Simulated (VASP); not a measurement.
# TaTiN3 (Fm-3m) in VASP: relaxation of cell and atoms with PBEsol

Aim: the relaxation of cell and atoms of TaTiN3 with PBEsol.

Everything below comes from runs of VASP 6.6.1. Logs are shortened: lines on timing, memory, paths and dates and some standing lists are left out, and cuts for length are marked.

### Step 1. The cell of the first run

It takes space group Fm-3m (No. 225, cubic). The conventional cell has a = 7.869 Å, b = 7.869 Å, c = 7.869 Å, α = 90.00°, β = 90.00°, γ = 90.00°. Within 3.7 Å of Ta (site symmetry -43m) lie 12 N at 2.79 Å and 8 Ti at 3.41 Å. Ti (site symmetry m-3m) has 6 N at 2.18 Å within 2.9 Å. Ti (site symmetry m-3m) has 6 N at 1.75 Å within 2.3 Å. Within 2.3 Å of N (site symmetry 4mm) lie 2 Ti at 1.75 to 2.18 Å.

### Step 2. Relaxation of cell and atoms, PBEsol

Contents of INCAR:

```
SYSTEM = TaTiN3
PREC     = Accurate       ! precision mode
ENCUT    = 600            ! plane-wave cutoff, eV
EDIFF    = 1E-6           ! SCF threshold, eV
ISMEAR   = -1             ! smearing method
SIGMA    = 0.03           ! smearing width, eV
LREAL    = .FALSE.        ! projectors in reciprocal space
LASPH    = .TRUE.         ! aspherical terms in the spheres
NELM     = 80             ! most SCF steps
ALGO     = Normal         ! electronic algorithm
ISIF     = 3              ! what is computed and relaxed
LWAVE    = .FALSE.        ! write WAVECAR
LCHARG   = .FALSE.        ! write CHGCAR
GGA      = PS             ! functional
IBRION   = 2              ! ionic algorithm
NSW      = 100            ! ionic steps
EDIFFG   = -0.01          ! ionic threshold
```

Contents of KPOINTS:

```
regular mesh
0
G
  6 6 6
  0 0 0
```

Contents of POSCAR:

```
TaTiN3
1.0
    0.0000000000      3.9347124800      3.9347124800
    3.9347124800      0.0000000000      3.9347124800
    3.9347124800      3.9347124800      0.0000000000
Ta Ti N
2 2 6
Direct
    0.2500000000      0.2500000000      0.2500000000
    0.7500000000      0.7500000000      0.7500000000
    0.5000000000      0.5000000000      0.5000000000
    0.0000000000      0.0000000000      0.0000000000
    0.2229574700      0.2229574700      0.7770425300
    0.2229574700      0.7770425300      0.7770425300
    0.7770425300      0.7770425300      0.2229574700
    0.2229574700      0.7770425300      0.2229574700
    0.7770425300      0.2229574700      0.7770425300
    0.7770425300      0.2229574700      0.2229574700
```

Potentials or basis: VASP PAW PBE potentials, release 64 (Ta_pv, Ti_sv, N).

Launch:

```console
$ cat potpaw_PBE.64/Ta_pv/POTCAR potpaw_PBE.64/Ti_sv/POTCAR potpaw_PBE.64/N/POTCAR > POTCAR
$ mpirun -np 1 vasp_std > vasp.out
```

OUTCAR:

```text
SYSTEM = TaTiN3
   PREC = Accurate
   ENCUT = 600
   EDIFF = 1E-6
   ISMEAR = -1
   LREAL = .FALSE.
   LASPH = .TRUE.
   NELM = 80
   ISIF = 3
   GGA = PS
   IBRION = 2
   NSW = 100
   EDIFFG = -0.01

 ion  position               nearest neighbor table
   1  0.250  0.250  0.250-
   2  0.750  0.750  0.750-
   3  0.500  0.500  0.500-   5 2.18   6 2.18   7 2.18   8 2.18   9 2.18  10 2.18
   4  0.000  0.000  0.000-   5 1.75   6 1.75   7 1.75   8 1.75   9 1.75  10 1.75
   5  0.223  0.223  0.777-   4 1.75   3 2.18
   6  0.223  0.777  0.777-   4 1.75   3 2.18
   7  0.777  0.777  0.223-   4 1.75   3 2.18
   8  0.223  0.777  0.223-   4 1.75   3 2.18
   9  0.777  0.223  0.777-   4 1.75   3 2.18
  10  0.777  0.223  0.223-   4 1.75   3 2.18

  LATTYP: Found a face centered cubic cell.
 ALAT       =     7.8694249600

  Lattice vectors:

 A1 = (   0.0000000000,   3.9347124800,   3.9347124800)
 A2 = (   3.9347124800,   0.0000000000,   3.9347124800)
 A3 = (   3.9347124800,   3.9347124800,   0.0000000000)

Analysis of symmetry for initial positions (statically):
=====================================================================
 Subroutine PRICEL returns:
 Original cell was already a primitive cell.

 Routine SETGRP: Setting up the symmetry group for a
 face centered cubic supercell.

 Subroutine GETGRP returns: Found 48 space group operations
 (whereof 48 operations were pure point group operations)
 out of a pool of 48 trial point group operations.

The static configuration has the point symmetry O_h .

Analysis of symmetry for dynamics (positions and initial velocities):
=====================================================================
 Subroutine PRICEL returns:
 Original cell was already a primitive cell.

 Routine SETGRP: Setting up the symmetry group for a
 face centered cubic supercell.

 Subroutine GETGRP returns: Found 48 space group operations
 (whereof 48 operations were pure point group operations)
 out of a pool of 48 trial point group operations.

The dynamic configuration has the point symmetry O_h .

 Subroutine INISYM returns: Found 48 space group operations
 (whereof 48 operations are pure point group operations),
 and found     1 'primitive' translations

----------------------------------------------------------------------------------------

                                     Primitive cell

  volume of cell :     121.8341

  direct lattice vectors                    reciprocal lattice vectors
     0.000000000  3.934712480  3.934712480    -0.127074088  0.127074088  0.127074088
     3.934712480  0.000000000  3.934712480     0.127074088 -0.127074088  0.127074088
     3.934712480  3.934712480  0.000000000     0.127074088  0.127074088 -0.127074088

  length of vectors
     5.564523753  5.564523753  5.564523753     0.220098777  0.220098777  0.220098777

  position of ions in fractional coordinates (direct lattice)
     0.250000000  0.250000000  0.250000000
     0.750000000  0.750000000  0.750000000
     0.500000000  0.500000000  0.500000000
     0.000000000  0.000000000  0.000000000
     0.222957470  0.222957470  0.777042530
     0.222957470  0.777042530  0.777042530
     0.777042530  0.777042530  0.222957470
     0.222957470  0.777042530  0.222957470
     0.777042530  0.222957470  0.777042530
     0.777042530  0.222957470  0.222957470

  ion indices of the primitive-cell ions
   primitive index   ion index
                 1           1
                 2           2
                 3           3
                 4           4
                 5           5
                 6           6
                 7           7
                 8           8
                 9           9
                10          10

----------------------------------------------------------------------------------------

 KPOINTS: regular mesh

Automatic generation of k-mesh.
 Grid dimensions read from file:
 generate k-points for:    6    6    6

 Generating k-lattice:

  Cartesian coordinates                     Fractional coordinates (reciprocal lattice)
    -0.021179015  0.021179015  0.021179015     0.166666667  0.000000000  0.000000000
     0.021179015 -0.021179015  0.021179015     0.000000000  0.166666667  0.000000000
     0.021179015  0.021179015 -0.021179015     0.000000000  0.000000000  0.166666667

  Length of vectors
     0.036683129  0.036683129  0.036683129

  Shift w.r.t. Gamma in fractional coordinates (k-lattice)
     0.000000000  0.000000000  0.000000000

 Subroutine IBZKPT returns following result:
 ===========================================

 Found     16 irreducible k-points:

 Following reciprocal coordinates:
            Coordinates               Weight
  0.000000  0.000000  0.000000      1.000000
  0.166667  0.000000  0.000000      8.000000
  0.333333  0.000000  0.000000      8.000000
  0.500000  0.000000  0.000000      4.000000
  0.166667  0.166667  0.000000      6.000000
  0.333333  0.166667  0.000000     24.000000
[... 8 lines left out ...]
 -0.333333  0.333333  0.166667     24.000000
 -0.333333  0.500000  0.166667     12.000000
   k-points           NKPTS =     16   k-points in BZ     NKDIM =     16   number of bands    NBANDS=     45
   number of dos      NEDOS =    301   number of ions     NIONS =     10
   total plane-waves  NPLWV = 110592
   dimension x,y,z NGX =    48 NGY =   48 NGZ =   48
   dimension x,y,z NGXF=    96 NGYF=   96 NGZF=   96
   ions per type =               2   2   6
   NGX,Y,Z   is equivalent  to a cutoff of  14.34, 14.34, 14.34 a.u.
   NGXF,Y,Z  is equivalent  to a cutoff of  28.68, 28.68, 28.68 a.u.
 SYSTEM =  TaTiN3
   PREC   = accura    normal or accurate (medium, high low for compatibility)
   ISTART =      0    job   : 0-new  1-cont  2-samecut
   ICHARG =      2    charge: 1-file 2-atom 10-const
   ISPIN  =      1    spin polarized calculation?
   LNONCOLLINEAR =      F non collinear calculations
   LSORBIT =      F    spin-orbit coupling
   LASPH  =      T    aspherical Exc in radial PAW
   ENCUT  =  600.0 eV  44.10 Ry    6.64 a.u.  11.11 11.11 11.11*2*pi/ulx,y,z
   NELM   =     80;   NELMIN=  2; NELMDL= -5     # of ELM steps
   EDIFF  = 0.1E-05   stopping-criterion for ELM
   LREAL  =      F    real-space projection
   EDIFFG = -.1E-01   stopping-criterion for IOM
   NSW    =    100    number of steps for IOM
   IBRION =      2    ionic relax: 0-MD 1-quasi-New 2-CG
   NFREE  =      1    steps in history (QN), initial steepest desc. (CG)
   ISIF   =      3    stress and relaxation
   ISYM   =      2    0-nonsym 1-usesym 2-fastsym
   POTIM  = 0.5000    time-step for ionic-motion
   TEBEG  =    0.0;   TEEND  =   0.0 temperature during run
   PSTRESS=    0.0 pullay stress
   NELECT =      76.0000    total number of electrons
   NUPDOWN=      -1.0000    fix difference up-down
   EMIN   =  10.00;   EMAX   =-10.00  energy-range for DOS
   EFERMI =   0.00;   METHOD = LEGACY
   ISMEAR =    -1;   SIGMA  =   0.03  broadening in eV -4-tet -1-fermi 0-gaus
   EFERMI_NEDOS =   21; number of points for ismear=-14 and -15
   IALGO  =     38    algorithm
   IMIX   =      4    mixing-type and parameters
     AMIX     =   0.40;   BMIX     =  1.00
     AMIX_MAG =   1.60;   BMIX_MAG =  1.00
  volume/ion in A,a.u.               =      12.18        82.22
  Fermi-wavevector in a.u.,A,eV,Ry     =   1.398802  2.643353 26.621813  1.956648
  Thomas-Fermi vector in A             =   2.521924
   LORBIT       =      0    0 simple, 1 ext, 2 COOP (PROOUT), +10 PAW based schemes
   GGA     = PS    functional components
   LHFCALC =     F    Hartree Fock is set to
   AEXX    =    0.0000 exact exchange contribution
   IVDW    =     0    specifies the selected vdW correction
   LEPSILON=     F    determine dielectric tensor
   LRPA    =     F    only Hartree local field effects (RPA)
 conjugate gradient relaxation of ions
 non-spin polarized calculation
  energy-cutoff  :      600.00
  volume of cell :      121.83
 maximum number of plane-waves:      4092
 NGX is ok and might be reduce to    48
   NGX = 23   NGY = 23   NGZ = 23

--------------------------------------- Ionic step        1  -------------------------------------------

 number of electron      76.0000000 magnetization

 Free energy of the ion-electron system (eV)
  ---------------------------------------------------
  ext. energy  EPLUGINS =         0.00000000
  ---------------------------------------------------
  free energy    TOTEN  =       -84.87101835 eV

  energy without entropy =      -84.85528862  energy(sigma->0) =      -84.86315349

------------------------ aborting loop because EDIFF is reached ----------------------------------------

  FORCE on cell =-STRESS in cart. coord.  units (eV):
  Direction    XX          YY          ZZ          XY          YZ          ZX
  --------------------------------------------------------------------------------------
  -------------------------------------------------------------------------------------
  Total       -4.6015015     -4.6015015     -4.6015015     -0.0000000      0.0000000     -0.0000000
  in kB      -60.5119503    -60.5119503    -60.5119503     -0.0000000      0.0000000     -0.0000000
  external PRESSURE =     -60.5119503 kB  Pullay stress =       0.0000000 kB
[... 293 lines left out ...]
  energy  without entropy=      -91.9451768703  energy(sigma->0) =      -91.95057815

--------------------------------------- Ionic step        8  -------------------------------------------

 number of electron      75.9999996 magnetization

 Free energy of the ion-electron system (eV)
  ---------------------------------------------------
  ext. energy  EPLUGINS =         0.00000000
  ---------------------------------------------------
  free energy    TOTEN  =       -92.02451115 eV

  energy without entropy =      -92.01358076  energy(sigma->0) =      -92.01904595

 E-fermi :   7.0095     XC(G=0): -12.5916

 val. band max:        6.9859800261   @ k =   0.3333   0.1667   0.0000
 cond. band min:       7.0555934122   @ k =   0.3333   0.3333   0.0000
 fundamental gap:      0.0696133861
 Fermi energy:         7.0095052897

 k-point     1 :       0.0000    0.0000    0.0000
  band No.  band energies     occupation
      1     -48.5897      2.00000
      2     -48.5829      2.00000
      3     -29.5682      2.00000
      4     -29.5682      2.00000
      5     -29.5682      2.00000
      6     -29.5368      2.00000
[... 794 lines left out ...]
  FREE ENERGIE OF THE ION-ELECTRON SYSTEM (eV)
  ---------------------------------------------------
  free  energy   TOTEN  =       -92.0245111470 eV

  energy  without entropy=      -92.0135807560  energy(sigma->0) =      -92.01904595

 reached required accuracy - stopping structural energy minimisation
```

Run time: 20 min. Hardware: 1 thread of Intel Xeon Platinum 8259CL at 2.50GHz (Skylake/Cascade Lake), shared host; peak memory 0.41 GiB.

Results:

```yaml
Free_energy: -92.0245 eV
Relaxed_volume: 10.75 Å³/atom
Relaxed_cell: a = 5.337 Å, b = 5.337 Å, c = 5.337 Å, α = 60.00°, β = 60.00°, γ = 60.00°
Space_group_after_relaxing_to_0.1_Å: Pm-3m (No. 221)
Energy_gained_by_relaxing: 715.3 meV/atom
Ionic_steps: 8
Pressure_after_relaxing: 0.0 GPa
Largest_force_after_relaxing: 0.005 eV/Å
Band_gap_on_the_k_mesh: zero (bands 38 and 39 overlap by 0.68 eV)
```

Forces in eV/Å, atoms in the order of the input:
```
Ta   0.000  0.000  0.000
Ta   0.000  0.000  0.000
Ti   0.000  0.000  0.000
Ti   0.000  0.000  0.000
N    0.000  0.000 -0.005
N    0.005  0.000  0.000
N    0.000  0.000  0.005
N    0.000 -0.005  0.000
N    0.000  0.005  0.000
N   -0.005  0.000  0.000
```

Step by step:
```
step  energy change (eV)  largest force (eV/Å)  pressure (GPa)  volume (Å³)
   1              0.0000                9.7732           -6.05       121.83
   2              3.4297               14.1290           15.36       113.90
   3             -6.5030                0.1716          -18.21       118.05
   4             -6.2934                2.0820           26.01        98.23
   5             -7.1112                0.8710           -1.48       108.25
   6             -7.1114                0.8890           -1.07       108.06
   7             -7.0850                1.1512            1.75       106.81
   8             -7.1535                0.0046            0.03       107.50
```

Final structure:
```
Ta Ti N
1.0
     0.00000    3.77396    3.77396
     3.77396    0.00000    3.77396
     3.77396    3.77396    0.00000
Ta Ti N
2 2 6
Direct
  0.25000 0.25000 0.25000
  0.75000 0.75000 0.75000
  0.50000 0.50000 0.50000
  0.00000 0.00000 0.00000
  0.25001 0.25001 0.74999
  0.25001 0.74999 0.74999
  0.74999 0.74999 0.25001
  0.25001 0.74999 0.25001
  0.74999 0.25001 0.74999
  0.74999 0.25001 0.25001
```

Caveat: the PAW data sets were made with another functional, which shifts forces and pressure a little; spin-orbit coupling is left out, which moves the levels of the heavy elements.
